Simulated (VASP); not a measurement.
**CdS (space group Fm-3m): computed properties**

Calculation: r2SCAN meta-GGA, VASP's PBE PAW potentials (set 64) (plane waves; VASP).

```
Property                                                                         Result
---------------------------------------------  ----------------------------------------
space group                                                                 Fm-3m (225)
cell                                           a = b = c = 5.4528 Å, α = β = γ = 90.00°
volume per atom                                                           20.27 Å³/atom
band gap (over mesh and band path)                                              0.73 eV
smallest direct gap (over mesh and band path)                                   2.36 eV
Hill bulk modulus                                                              84.3 GPa
Hill shear modulus                                                             39.2 GPa
Poisson's ratio                                                                   0.299
band-edge character                                          indirect, K-Γ at 0.44 to X
density                                                                      5.92 g/cm³
mean ε∞ (independent particles)                                                    7.79
optical Γ-point spectrum                                                  143 (×3) cm⁻¹
C11                                                                             142 GPa
C12                                                                            55.6 GPa
C44                                                                            36.8 GPa
```

Space group Fm-3m (No. 225); a = 5.4528 Å, b = 5.4528 Å, c = 5.4528 Å, α = 90.00°, β = 90.00°, γ = 90.00°

```csv
atom,site,symmetry,x,y,z
Cd,4a,m-3m,0.0000,0.0000,0.0000
S,4b,m-3m,0.5000,0.5000,0.5000
```
(The calculation used a cell of 2 atoms; values per cell refer to that cell.)

The structure comes from a computed database's CdS entry (Fm-3m); this is the rocksalt form, which CdS takes under pressure, not its ambient wurtzite or zincblende form. It was relaxed first. Symmetry was kept, so distortions that lower it aren't found. The Γ-point spectrum leaves out LO–TO splitting: the threefold value is the transverse optical frequency, and the longitudinal mode lies higher.
